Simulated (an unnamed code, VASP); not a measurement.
# Two plane-wave programs on CuW

```
W Cu
1.0
     3.03742    0.00000    0.00000
     0.00000    3.03742    0.00000
     0.00000    0.00000    3.03742
W Cu
1 1
Direct
  0.00000 0.00000 0.00000
  0.50000 0.50000 0.50000
```

The cell was built by a generator and needn't be a form met in nature.

Alike in both runs: functional PBE; k mesh 6 × 6 × 6; no spin polarisation.

The unnamed code relaxed the structure, and its values are those at the end. VASP's run is a single point on that final structure, the one shown.

|  | VASP | unnamed code |
| --- | --- | --- |
| version | VASP 6.6.1 | unnamed code |
| potentials or method | VASP PAW PBE potentials, release 64 (W_sv, Cu) | PAW plane waves |
| plane-wave cutoff (eV) | 520 | 420 |
| occupations | fermi-dirac, width 0.1 eV | fermi-dirac |
| valence electrons in the cell | 25 | 33 |

The unnamed code gave:

| Property | Result |
| --- | --- |
| gap on the k mesh at the Fermi level (eV) | none |
| pressure (GPa) | 0.0 |

Question: What did VASP give for the same quantities?

Answer: gap on the k mesh at the Fermi level (eV): none; pressure (GPa): 0.6.

A gap of «none» marks a metal or a gap that the smearing closes. The two sets of potentials don't hold the same shells in valence.

Spin-orbit coupling is left out, which matters for the levels of W.
